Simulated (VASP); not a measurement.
# NaSr2LiP2 (P-6m2) in VASP: single point with PBEsol

Aim: the single point of NaSr2LiP2 with PBEsol.

Everything below comes from runs of VASP 6.6.1. Logs are shortened: lines on timing, memory, paths and dates and some standing lists are left out, and cuts for length are marked.

**1. The cell of the first run**

It takes space group P-6m2 (No. 187, hexagonal). Conventional cell: a = 4.494 Å, b = 4.494 Å, c = 7.626 Å, α = 90.00°, β = 90.00°, γ = 120.00°. Within 3.4 Å of Na (site symmetry -6m2) lie 3 P at 2.59 Å and 6 Sr at 3.23 Å. Within 3.4 Å of Li (site symmetry -6m2) lie 3 P at 2.59 Å and 6 Sr at 3.21 Å. Within 4.2 Å of Sr (site symmetry 3m) lie 3 Li at 3.21 Å and 6 P at 3.21 to 3.23 Å and 3 Na at 3.23 Å and 2 Sr at 3.77 to 3.86 Å. P (site symmetry -6m2) has 3 Li at 2.59 Å and 6 Sr at 3.21 Å within 3.4 Å. P (site symmetry -6m2) has 3 Na at 2.59 Å and 6 Sr at 3.23 Å within 3.4 Å.

**2. Single point, PBEsol**

Input file INCAR:

```
SYSTEM = NaSr2LiP2
ALGO = Normal
EDIFF = 1E-6
ENCUT = 520
GGA = PS
ISIF = 2
ISMEAR = 0
LASPH = .TRUE.
LCHARG = .FALSE.
LREAL = .FALSE.
LWAVE = .FALSE.
NBANDS = 29
NELM = 100
PREC = Accurate
SIGMA = 0.01
```

Input file KPOINTS:

```
k-points
0
G
  6 6 4
  0 0 0
```

Input file POSCAR:

```
NaSr2LiP2
1.0
    4.4942481942      0.0000000000      0.0000000000
   -2.2471240971      3.8921331071      0.0000000000
    0.0000000000      0.0000000000      7.6263578262
Na Li Sr P
1 1 2 2
Direct
    0.3333333333      0.6666666667      0.2500000000
    0.6666666667      0.3333333333      0.7500000000
    0.0000000000      0.0000000000     -0.0028763060
    0.0000000000      0.0000000000      0.5028763060
    0.3333333333      0.6666666667      0.7500000000
    0.6666666667      0.3333333333      0.2500000000
```

Potentials or basis: VASP PAW PBE potentials, release 64 (Na_pv, Li_sv, Sr_sv, P).

On the command line:

```
$ cat potpaw_PBE.64/Na_pv/POTCAR potpaw_PBE.64/Li_sv/POTCAR potpaw_PBE.64/Sr_sv/POTCAR potpaw_PBE.64/P/POTCAR > POTCAR
$ mpirun -np 1 vasp_std > vasp.out
```

OUTCAR:

```text
SYSTEM = NaSr2LiP2
   EDIFF = 1E-6
   ENCUT = 520
   GGA = PS
   ISIF = 2
   ISMEAR = 0
   LASPH = .TRUE.
   LREAL = .FALSE.
   NELM = 100
   PREC = Accurate

 ion  position               nearest neighbor table
   1  0.333  0.667  0.250-   6 2.59   6 2.59   6 2.59   3 3.23   4 3.23   4 3.23   3 3.23   4 3.23
                             3 3.23
   2  0.667  0.333  0.750-   5 2.59   5 2.59   5 2.59   3 3.21   4 3.21   3 3.21   4 3.21   3 3.21
                             4 3.21
   3  0.000  0.000  0.997-   2 3.21   5 3.21   2 3.21   5 3.21   2 3.21   5 3.21   1 3.23   6 3.23
                             1 3.23   6 3.23   1 3.23   6 3.23   4 3.77   4 3.86
   4  0.000  0.000  0.503-   2 3.21   5 3.21   2 3.21   5 3.21   2 3.21   5 3.21   1 3.23   6 3.23
                             1 3.23   6 3.23   1 3.23   6 3.23   3 3.77   3 3.86
   5  0.333  0.667  0.750-   2 2.59   2 2.59   2 2.59   4 3.21   3 3.21   4 3.21   3 3.21   4 3.21
                             3 3.21
   6  0.667  0.333  0.250-   1 2.59   1 2.59   1 2.59   4 3.23   3 3.23   3 3.23   4 3.23   3 3.23
                             4 3.23

  LATTYP: Found a hexagonal cell.
 ALAT       =     4.4942481942
 C/A-ratio  =     1.6969151450

  Lattice vectors:

 A1 = (   4.4942481942,   0.0000000000,   0.0000000000)
 A2 = (  -2.2471240971,   3.8921331071,   0.0000000000)
 A3 = (   0.0000000000,   0.0000000000,   7.6263578262)

Analysis of symmetry for initial positions (statically):
=====================================================================
 Subroutine PRICEL returns:
 Original cell was already a primitive cell.

 Routine SETGRP: Setting up the symmetry group for a
 hexagonal supercell.

 Subroutine GETGRP returns: Found 12 space group operations
 (whereof  6 operations were pure point group operations)
 out of a pool of 24 trial point group operations.

The static configuration has the point symmetry C_3v.
 The point group associated with its full space group is D_3h.

Analysis of symmetry for dynamics (positions and initial velocities):
=====================================================================
 Subroutine PRICEL returns:
 Original cell was already a primitive cell.

 Routine SETGRP: Setting up the symmetry group for a
 hexagonal supercell.

 Subroutine GETGRP returns: Found 12 space group operations
 (whereof  6 operations were pure point group operations)
 out of a pool of 24 trial point group operations.

The dynamic configuration has the point symmetry C_3v.
 The point group associated with its full space group is D_3h.

 Subroutine INISYM returns: Found 12 space group operations
 (whereof  6 operations are pure point group operations),
 and found     1 'primitive' translations

----------------------------------------------------------------------------------------

                                     Primitive cell

  volume of cell :     133.4019

  direct lattice vectors                    reciprocal lattice vectors
     4.494248194  0.000000000  0.000000000     0.222506626  0.128464260  0.000000000
    -2.247124097  3.892133107  0.000000000     0.000000000  0.256928520  0.000000000
     0.000000000  0.000000000  7.626357826     0.000000000  0.000000000  0.131124191

  length of vectors
     4.494248194  4.494248194  7.626357826     0.256928520  0.256928520  0.131124191

  position of ions in fractional coordinates (direct lattice)
     0.333333333  0.666666667  0.250000000
     0.666666667  0.333333333  0.750000000
     0.000000000  0.000000000  0.997123694
     0.000000000  0.000000000  0.502876306
     0.333333333  0.666666667  0.750000000
     0.666666667  0.333333333  0.250000000

  ion indices of the primitive-cell ions
   primitive index   ion index
                 1           1
                 2           2
                 3           3
                 4           4
                 5           5
                 6           6

----------------------------------------------------------------------------------------

 KPOINTS: k-points

Automatic generation of k-mesh.
 Grid dimensions read from file:
 generate k-points for:    6    6    4

 Generating k-lattice:

  Cartesian coordinates                     Fractional coordinates (reciprocal lattice)
     0.037084438  0.021410710  0.000000000     0.166666667 -0.000000000  0.000000000
     0.000000000  0.042821420  0.000000000     0.000000000  0.166666667  0.000000000
     0.000000000  0.000000000  0.032781048     0.000000000  0.000000000  0.250000000

  Length of vectors
     0.042821420  0.042821420  0.032781048

  Shift w.r.t. Gamma in fractional coordinates (k-lattice)
     0.000000000  0.000000000  0.000000000

 Subroutine IBZKPT returns following result:
 ===========================================

 Found     21 irreducible k-points:

 Following reciprocal coordinates:
            Coordinates               Weight
  0.000000  0.000000  0.000000      1.000000
  0.166667  0.000000  0.000000      6.000000
  0.333333  0.000000  0.000000      6.000000
  0.500000  0.000000  0.000000      3.000000
  0.166667  0.166667  0.000000      6.000000
  0.333333  0.166667  0.000000     12.000000
[... 13 lines left out ...]
  0.333333  0.166667  0.500000     12.000000
  0.333333  0.333333  0.500000      2.000000
   k-points           NKPTS =     21   k-points in BZ     NKDIM =     21   number of bands    NBANDS=     29
   number of dos      NEDOS =    301   number of ions     NIONS =      6
   total plane-waves  NPLWV =  77760
   dimension x,y,z NGX =    36 NGY =   36 NGZ =   60
   dimension x,y,z NGXF=    72 NGYF=   72 NGZF=  120
   ions per type =               1   1   2   2
   NGX,Y,Z   is equivalent  to a cutoff of  13.32, 13.32, 13.08 a.u.
   NGXF,Y,Z  is equivalent  to a cutoff of  26.63, 26.63, 26.16 a.u.
 SYSTEM =  NaSr2LiP2
   PREC   = accura    normal or accurate (medium, high low for compatibility)
   ISTART =      0    job   : 0-new  1-cont  2-samecut
   ICHARG =      2    charge: 1-file 2-atom 10-const
   ISPIN  =      1    spin polarized calculation?
   LNONCOLLINEAR =      F non collinear calculations
   LSORBIT =      F    spin-orbit coupling
   LASPH  =      T    aspherical Exc in radial PAW
   ENCUT  =  520.0 eV  38.22 Ry    6.18 a.u.   8.36  8.36 14.18*2*pi/ulx,y,z
   NELM   =    100;   NELMIN=  2; NELMDL= -5     # of ELM steps
   EDIFF  = 0.1E-05   stopping-criterion for ELM
   LREAL  =      F    real-space projection
   EDIFFG = 0.1E-04   stopping-criterion for IOM
   NSW    =      0    number of steps for IOM
   IBRION =     -1    ionic relax: 0-MD 1-quasi-New 2-CG
   NFREE  =      0    steps in history (QN), initial steepest desc. (CG)
   ISIF   =      2    stress and relaxation
   ISYM   =      2    0-nonsym 1-usesym 2-fastsym
   POTIM  = 0.5000    time-step for ionic-motion
   TEBEG  =    0.0;   TEEND  =   0.0 temperature during run
   PSTRESS=    0.0 pullay stress
   NELECT =      40.0000    total number of electrons
   NUPDOWN=      -1.0000    fix difference up-down
   EMIN   =  10.00;   EMAX   =-10.00  energy-range for DOS
   EFERMI =   0.00;   METHOD = LEGACY
   ISMEAR =     0;   SIGMA  =   0.01  broadening in eV -4-tet -1-fermi 0-gaus
   EFERMI_NEDOS =   21; number of points for ismear=-14 and -15
   IALGO  =     38    algorithm
   IMIX   =      4    mixing-type and parameters
     AMIX     =   0.40;   BMIX     =  1.00
     AMIX_MAG =   1.60;   BMIX_MAG =  1.00
  volume/ion in A,a.u.               =      22.23       150.04
  Fermi-wavevector in a.u.,A,eV,Ry     =   1.095740  2.070648 16.335783  1.200646
  Thomas-Fermi vector in A             =   2.232069
   LORBIT       =      0    0 simple, 1 ext, 2 COOP (PROOUT), +10 PAW based schemes
   GGA     = PS    functional components
   LHFCALC =     F    Hartree Fock is set to
   AEXX    =    0.0000 exact exchange contribution
   IVDW    =     0    specifies the selected vdW correction
   LEPSILON=     F    determine dielectric tensor
   LRPA    =     F    only Hartree local field effects (RPA)
 non-spin polarized calculation
 Gauss-broadening in eV      SIGMA  =   0.01
  energy-cutoff  :      520.00
  volume of cell :      133.40
 maximum number of plane-waves:      3617
 NGX is ok and might be reduce to    36
   NGX = 17   NGY = 17   NGZ = 29

 number of electron      40.0000014 magnetization

 Free energy of the ion-electron system (eV)
  ---------------------------------------------------
  ext. energy  EPLUGINS =         0.00000000
  ---------------------------------------------------
  free energy    TOTEN  =       -23.55188349 eV

  energy without entropy =      -23.55188349  energy(sigma->0) =      -23.55188349

 E-fermi :   3.5278     XC(G=0):  -9.2699

 val. band max:        3.3686550881   @ k =   0.0000   0.0000   0.0000
 cond. band min:       4.1838955355   @ k =   0.5000   0.0000   0.0000
 fundamental gap:      0.8152404474
 Fermi energy:         3.5278319704

 k-point     1 :       0.0000    0.0000    0.0000
  band No.  band energies     occupation
      1     -42.0490      2.00000
      2     -31.6052      2.00000
      3     -31.5820      2.00000
      4     -20.1475      2.00000
      5     -20.0721      2.00000
      6     -20.0721      2.00000
[... 21 lines left out ...]
     28       8.5685      0.00000
     29       8.5685      0.00000

 k-point     2 :       0.1667    0.0000    0.0000
  band No.  band energies     occupation
      1     -42.0490      2.00000
      2     -31.6038      2.00000
      3     -31.5806      2.00000
      4     -20.1477      2.00000
      5     -20.0750      2.00000
      6     -20.0728      2.00000
[... 21 lines left out ...]
     28       8.4720      0.00000
     29       8.5230      0.00000

 k-point     3 :       0.3333    0.0000    0.0000
  band No.  band energies     occupation
      1     -42.0488      2.00000
      2     -31.6010      2.00000
      3     -31.5778      2.00000
      4     -20.1481      2.00000
      5     -20.0807      2.00000
      6     -20.0743      2.00000
[... 21 lines left out ...]
     28       8.3217      0.00000
     29       8.3433      0.00000

 k-point     4 :       0.5000    0.0000    0.0000
  band No.  band energies     occupation
      1     -42.0488      2.00000
      2     -31.5996      2.00000
      3     -31.5764      2.00000
      4     -20.1483      2.00000
      5     -20.0835      2.00000
      6     -20.0750      2.00000
[... 21 lines left out ...]
     28       8.5038      0.00000
     29       8.8288      0.00000

 k-point     5 :       0.1667    0.1667    0.0000
  band No.  band energies     occupation
      1     -42.0489      2.00000
      2     -31.6017      2.00000
      3     -31.5785      2.00000
      4     -20.1480      2.00000
      5     -20.0789      2.00000
      6     -20.0743      2.00000
[... 21 lines left out ...]
     28       8.3035      0.00000
     29       8.6320      0.00000
[... 414 lines left out ...]
     28       8.4660      0.00000
     29       8.5454      0.00000

 k-point    19 :       0.1667    0.1667    0.5000
  band No.  band energies     occupation
      1     -42.0489      2.00000
      2     -31.5917      2.00000
      3     -31.5886      2.00000
      4     -20.1480      2.00000
      5     -20.0788      2.00000
      6     -20.0743      2.00000
[... 21 lines left out ...]
     28       7.8864      0.00000
     29       9.0933      0.00000

 k-point    20 :       0.3333    0.1667    0.5000
  band No.  band energies     occupation
      1     -42.0488      2.00000
      2     -31.5895      2.00000
      3     -31.5865      2.00000
      4     -20.1483      2.00000
      5     -20.0825      2.00000
      6     -20.0761      2.00000
[... 21 lines left out ...]
     28       8.5488      0.00000
     29       8.9510      0.00000

 k-point    21 :       0.3333    0.3333    0.5000
  band No.  band energies     occupation
      1     -42.0488      2.00000
      2     -31.5888      2.00000
      3     -31.5858      2.00000
      4     -20.1484      2.00000
      5     -20.0826      2.00000
      6     -20.0778      2.00000
[... 21 lines left out ...]
     28       8.5663      0.00000
     29       8.6243      0.00000

------------------------ aborting loop because EDIFF is reached ----------------------------------------

  FORCE on cell =-STRESS in cart. coord.  units (eV):
  Direction    XX          YY          ZZ          XY          YZ          ZX
  --------------------------------------------------------------------------------------
  -------------------------------------------------------------------------------------
  Total        1.8453155      1.8453155      1.3099288      0.0000000      0.0000000      0.0000000
  in kB       22.1625284     22.1625284     15.7324501      0.0000000      0.0000000      0.0000000
  external PRESSURE =      20.0191690 kB  Pullay stress =       0.0000000 kB

 VOLUME and BASIS-vectors are now :
 -----------------------------------------------------------------------------
  energy-cutoff  :      520.00
  volume of cell :      133.40
      direct lattice vectors                 reciprocal lattice vectors
     4.494248194  0.000000000  0.000000000     0.222506626  0.128464260  0.000000000
    -2.247124097  3.892133107  0.000000000     0.000000000  0.256928520  0.000000000
     0.000000000  0.000000000  7.626357826     0.000000000  0.000000000  0.131124191

 POSITION                                       TOTAL-FORCE (eV/Angst)
 -----------------------------------------------------------------------------------
     -0.00000      2.59476      1.90659        -0.000000      0.000000     -0.000000
      2.24712      1.29738      5.71977         0.000000     -0.000000     -0.000000
      0.00000      0.00000      7.60442         0.000000     -0.000000      0.000375
      0.00000      0.00000      3.83511         0.000000     -0.000000     -0.000375
     -0.00000      2.59476      5.71977         0.000000     -0.000000     -0.000000
      2.24712      1.29738      1.90659         0.000000     -0.000000     -0.000000
 -----------------------------------------------------------------------------------
    total drift:                               -0.000001      0.000001      0.000000

  FREE ENERGIE OF THE ION-ELECTRON SYSTEM (eV)
  ---------------------------------------------------
  free  energy   TOTEN  =       -23.5518834950 eV

  energy  without entropy=      -23.5518834950  energy(sigma->0) =      -23.55188349
```

Wall time 79 s (1 thread of AMD EPYC 7R43 (Zen 3), shared host); peak memory 0.27 GiB.

Results:

| Quantity | Value |
| --- | --- |
| Free energy | -23.5519 eV |
| Band gap on the k mesh | 0.82 eV, indirect (least direct gap 1.22 eV) |

Caveat: the cutoff is under 1.25 times the usual one of these potentials, so pressure, stress and relaxed cells hold a basis-set (Pulay) error; the PAW data sets were made with another functional, which shifts forces and pressure a little. A k mesh can miss the band edges.
